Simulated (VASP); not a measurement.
Data:

```
FeS2
1.0
    4.42562     0.00000     0.00000
    0.00000     5.39653     0.00000
    0.00000     0.00000     3.37770
Fe S
2 4
Cartesian
  2.22995   2.58125   1.65183
 -0.08549   0.03828  -0.00287
  1.33499   4.73388   1.63391
  3.07287   0.68803   1.72849
  3.49486   3.38903  -0.01992
  1.01687   2.06084   0.07511
```

Calculation: PBE GGA, VASP's PBE PAW potentials (set 64) (plane waves; VASP). Settings: 300 eV cut-off, 4×3×5 Γ-centred mesh, Fermi-Dirac smearing of 0.010 eV, potentials Fe S.

At this cut-off the stress carries a Pulay error, which pulls relaxed volumes low.

### Question
Predict the energy per atom (σ→0), pressure.

### Answer

The energy per atom (σ→0) comes out as -5.931 eV/atom and the pressure is 3.91 GPa.

The structure comes from a computed database's FeS2 entry; how it stands against other phases isn't given here. The cell was not relaxed at this level, atoms are displaced from their ideal sites. The run is not spin-polarised, so no magnetic state was tried.
